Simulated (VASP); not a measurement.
OSZICAR of a VASP run on Ga₃₅MgN₃₅:

File OSZICAR:
```
...
RMM:   3    -0.413002996640E+03   -0.62426E-07   -0.35236E-06   420   0.420E-03    0.193E-03
RMM:   4    -0.413002996526E+03    0.11402E-06   -0.42932E-07   234   0.180E-03
  15 F= -.41300300E+03 E0= -.41300300E+03  d E =-.195264E-02  mag=     2.0000
       N       E                     dE             d eps       ncg     rms          rms(c)
DAV:   1    -0.413003376095E+03   -0.37945E-03   -0.36535E-01   728   0.154E+00    0.111E-01
RMM:   2    -0.413003878652E+03   -0.50256E-03   -0.63949E-03   720   0.176E-01    0.494E-02
RMM:   3    -0.413003946413E+03   -0.67761E-04   -0.11319E-03   798   0.666E-02    0.369E-02
RMM:   4    -0.413003918399E+03    0.28014E-04   -0.16092E-04   724   0.284E-02    0.139E-02
RMM:   5    -0.413003918659E+03   -0.25972E-06   -0.41429E-05   538   0.140E-02
  16 F= -.41300392E+03 E0= -.41300392E+03  d E =-.922133E-03  mag=     2.0000
       N       E                     dE             d eps       ncg     rms          rms(c)
DAV:   1    -0.413003926677E+03   -0.82783E-05   -0.35000E-03   864   0.151E-01    0.106E-02
RMM:   2    -0.413003930453E+03   -0.37762E-05   -0.52006E-05   556   0.158E-02    0.475E-03
RMM:   3    -0.413003930667E+03   -0.21315E-06   -0.67820E-06   414   0.579E-03    0.297E-03
RMM:   4    -0.413003930474E+03    0.19245E-06   -0.10756E-06   281   0.240E-03
  17 F= -.41300393E+03 E0= -.41300393E+03  d E =-.933948E-03  mag=     2.0000
       N       E                     dE             d eps       ncg     rms          rms(c)
DAV:   1    -0.413003895861E+03    0.34806E-04   -0.32224E-01   728   0.145E+00    0.101E-01
RMM:   2    -0.413004340922E+03   -0.44506E-03   -0.55518E-03   721   0.165E-01    0.453E-02
RMM:   3    -0.413004401590E+03   -0.60668E-04   -0.98358E-04   798   0.623E-02    0.337E-02
RMM:   4    -0.413004378363E+03    0.23227E-04   -0.12900E-04   725   0.260E-02    0.128E-02
RMM:   5    -0.413004378508E+03   -0.14458E-06   -0.32569E-05   492   0.128E-02
  18 F= -.41300438E+03 E0= -.41300438E+03  d E =-.448034E-03  mag=     2.0000
       N       E                     dE             d eps       ncg     rms          rms(c)
DAV:   1    -0.413004400624E+03   -0.22261E-04   -0.22111E-02   768   0.380E-01    0.254E-02
RMM:   2    -0.413004428376E+03   -0.27751E-04   -0.35306E-04   720   0.414E-02    0.113E-02
RMM:   3    -0.413004431389E+03   -0.30136E-05   -0.56707E-05   578   0.154E-02    0.783E-03
RMM:   4    -0.413004430107E+03    0.12822E-05   -0.74344E-06   426   0.627E-03
  19 F= -.41300443E+03 E0= -.41300443E+03  d E =-.499633E-03  mag=     2.0000
       N       E                     dE             d eps       ncg     rms          rms(c)
DAV:   1    -0.413004470482E+03   -0.39093E-04   -0.24431E-01   728   0.126E+00    0.859E-02
RMM:   2    -0.413004814785E+03   -0.34430E-03   -0.41782E-03   721   0.142E-01    0.374E-02
RMM:   3    -0.413004861440E+03   -0.46655E-04   -0.71709E-04   799   0.535E-02    0.284E-02
RMM:   4    -0.413004842876E+03    0.18564E-04   -0.90011E-05   713   0.219E-02    0.107E-02
RMM:   5    -0.413004842858E+03    0.17661E-07   -0.25468E-05   471   0.111E-02
  20 F= -.41300484E+03 E0= -.41300484E+03  d E =-.412751E-03  mag=     2.0000
       N       E                     dE             d eps       ncg     rms          rms(c)
DAV:   1    -0.413004845648E+03   -0.27720E-05   -0.56957E-03   792   0.193E-01    0.125E-02
RMM:   2    -0.413004852592E+03   -0.69447E-05   -0.87454E-05   663   0.204E-02    0.547E-03
RMM:   3    -0.413004853147E+03   -0.55426E-06   -0.12093E-05   430   0.753E-03    0.374E-03
RMM:   4    -0.413004852895E+03    0.25113E-06   -0.19607E-06   360   0.308E-03
  21 F= -.41300485E+03 E0= -.41300485E+03  d E =-.422789E-03  mag=     2.0000
       N       E                     dE             d eps       ncg     rms          rms(c)
DAV:   1    -0.413004740373E+03    0.11277E-03   -0.19483E-01   728   0.113E+00    0.786E-02
RMM:   2    -0.413005017563E+03   -0.27719E-03   -0.33435E-03   720   0.128E-01    0.343E-02
RMM:   3    -0.413005057251E+03   -0.39688E-04   -0.58926E-04   802   0.483E-02    0.254E-02
RMM:   4    -0.413005044386E+03    0.12865E-04   -0.68865E-05   702   0.193E-02    0.104E-02
RMM:   5    -0.413005044282E+03    0.10356E-06   -0.19744E-05   448   0.100E-02
  22 F= -.41300504E+03 E0= -.41300504E+03  d E =-.191387E-03  mag=     2.0000
       N       E                     dE             d eps       ncg     rms          rms(c)
DAV:   1    -0.413005075559E+03   -0.31173E-04   -0.26219E-02   736   0.414E-01    0.280E-02
RMM:   2    -0.413005110781E+03   -0.35222E-04   -0.42831E-04   720   0.457E-02    0.122E-02
RMM:   3    -0.413005115059E+03   -0.42780E-05   -0.69865E-05   594   0.171E-02    0.857E-03
RMM:   4    -0.413005113615E+03    0.14440E-05   -0.87056E-06   422   0.689E-03
  23 F= -.41300511E+03 E0= -.41300511E+03  d E =-.260719E-03  mag=     2.0000
       N       E                     dE             d eps       ncg     rms          rms(c)
DAV:   1    -0.413004905383E+03    0.20968E-03   -0.14922E-01   728   0.988E-01    0.717E-02
RMM:   2    -0.413005127711E+03   -0.22233E-03   -0.26892E-03   720   0.114E-01    0.315E-02
RMM:   3    -0.413005154562E+03   -0.26851E-04   -0.44889E-04   792   0.425E-02    0.225E-02
RMM:   4    -0.413005143684E+03    0.10878E-04   -0.59856E-05   667   0.177E-02    0.857E-03
RMM:   5    -0.413005143850E+03   -0.16574E-06   -0.15001E-05   441   0.867E-03
  24 F= -.41300514E+03 E0= -.41300514E+03  d E =-.302352E-04  mag=     2.0000
       N       E                     dE             d eps       ncg     rms          rms(c)
DAV:   1    -0.413005229012E+03   -0.85328E-04   -0.37435E-02   728   0.495E-01    0.352E-02
RMM:   2    -0.413005282383E+03   -0.53371E-04   -0.64972E-04   720   0.561E-02    0.155E-02
RMM:   3    -0.413005288374E+03   -0.59913E-05   -0.10529E-04   654   0.208E-02    0.107E-02
RMM:   4    -0.413005285955E+03    0.24193E-05   -0.13508E-05   435   0.841E-03
  25 F= -.41300529E+03 E0= -.41300529E+03  d E =-.172340E-03  mag=     2.0000
       N       E                     dE             d eps       ncg     rms          rms(c)
DAV:   1    -0.413005240405E+03    0.47969E-04   -0.63979E-02   728   0.648E-01    0.469E-02
RMM:   2    -0.413005333128E+03   -0.92723E-04   -0.11599E-03   721   0.748E-02    0.207E-02
RMM:   3    -0.413005341777E+03   -0.86494E-05   -0.18194E-04   743   0.276E-02    0.146E-02
RMM:   4    -0.413005336488E+03    0.52893E-05   -0.29271E-05   495   0.119E-02
  26 F= -.41300534E+03 E0= -.41300534E+03  d E =-.505326E-04  mag=     2.0000
       N       E                     dE             d eps       ncg     rms          rms(c)
DAV:   1    -0.413005382254E+03   -0.40477E-04   -0.95705E-03   736   0.251E-01    0.177E-02
RMM:   2    -0.413005395720E+03   -0.13466E-04   -0.16809E-04   719   0.284E-02    0.768E-03
RMM:   3    -0.413005396438E+03   -0.71773E-06   -0.22325E-05   469   0.102E-02    0.513E-03
RMM:   4    -0.413005395812E+03    0.62554E-06   -0.42301E-06   390   0.452E-03
  27 F= -.41300540E+03 E0= -.41300540E+03  d E =-.109857E-03  mag=     2.0000
       N       E                     dE             d eps       ncg     rms          rms(c)
DAV:   1    -0.413005317677E+03    0.78760E-04   -0.50357E-02   728   0.575E-01    0.402E-02
RMM:   2    -0.413005391260E+03   -0.73583E-04   -0.88314E-04   721   0.647E-02    0.171E-02
RMM:   3    -0.413005400580E+03   -0.93197E-05   -0.14666E-04   697   0.243E-02    0.126E-02
RMM:   4    -0.413005397104E+03    0.34759E-05   -0.18334E-05   441   0.986E-03
  28 F= -.41300540E+03 E0= -.41300540E+03  d E =-.129202E-05  mag=     2.0000
       N       E                     dE             d eps       ncg     rms          rms(c)
DAV:   1    -0.413005434501E+03   -0.33921E-04   -0.90362E-03   736   0.244E-01    0.165E-02
RMM:   2    -0.413005447850E+03   -0.13348E-04   -0.15754E-04   717   0.272E-02    0.701E-03
RMM:   3    -0.413005449001E+03   -0.11511E-05   -0.21357E-05   443   0.991E-03    0.495E-03
RMM:   4    -0.413005448560E+03    0.44125E-06   -0.38027E-06   380   0.429E-03
  29 F= -.41300545E+03 E0= -.41300545E+03  d E =-.527475E-04  mag=     2.0000
       N       E                     dE             d eps       ncg     rms          rms(c)
DAV:   1    -0.413005449418E+03   -0.41749E-06   -0.72893E-04   752   0.688E-02    0.510E-03
RMM:   2    -0.413005450567E+03   -0.11482E-05   -0.13268E-05   381   0.789E-03    0.232E-03
RMM:   3    -0.413005450699E+03   -0.13204E-06   -0.18146E-06   296   0.301E-03    0.149E-03
RMM:   4    -0.413005450687E+03    0.11300E-07   -0.42579E-07   200   0.174E-03
  30 F= -.41300545E+03 E0= -.41300545E+03  d E =-.548752E-04  mag=     2.0000
       N       E                     dE             d eps       ncg     rms          rms(c)
DAV:   1    -0.413005464913E+03   -0.14214E-04   -0.55067E-03   736   0.190E-01    0.182E-02
RMM:   2    -0.413005474608E+03   -0.96952E-05   -0.12759E-04   720   0.256E-02    0.862E-03
RMM:   3    -0.413005474865E+03   -0.25688E-06   -0.16515E-05   445   0.897E-03    0.489E-03
RMM:   4    -0.413005474460E+03    0.40503E-06   -0.37927E-06   432   0.409E-03
  31 F= -.41300547E+03 E0= -.41300547E+03  d E =-.237722E-04  mag=     2.0000
       N       E                     dE             d eps       ncg     rms          rms(c)
DAV:   1    -0.413005488692E+03   -0.13827E-04   -0.69725E-04   736   0.677E-02    0.627E-03
RMM:   2    -0.413005489925E+03   -0.12335E-05   -0.15617E-05   380   0.895E-03    0.306E-03
RMM:   3    -0.413005489918E+03    0.72414E-08   -0.15469E-06   357   0.309E-03    0.166E-03
RMM:   4    -0.413005489841E+03    0.77081E-07   -0.12000E-07   120   0.149E-03
  32 F= -.41300549E+03 E0= -.41300549E+03  d E =-.391533E-04  mag=     2.0000
```

**Question.** Which electronic solver shows in the log?

**Answer.** Each ionic step opens with blocked Davidson (DAV) and goes on with RMM-DIIS (RMM), the pattern of ALGO = Fast. The INCAR had ALGO = Fast.

**Question.** How was spin treated?

**Answer.** Collinear spin (ISPIN = 2): the summary line carries one mag value, 2.00 μB in the cell.

**Question.** Can the final energy be trusted as converged?

**Answer.** The calculation finished and met its thresholds. It stopped with EDIFF = 1E-5, NELM = 100, NSW = 70 and EDIFFG = -0.03 after 32 ionic steps (PBE GGA, plane waves, VASP's PBE PAW potentials (set 64)).  The cell is charged, with a uniform compensating background. The supercell is sampled at Γ alone, which is coarse: total energies, pressure and levels can be off, energies of defects by several tenths of an eV.

The cell is a supercell with a defect, built from GaN (wurtzite): Mg_Ga-vac_N, charge -2. The total moment is imposed (NUPDOWN), so this need not be the lowest spin state.
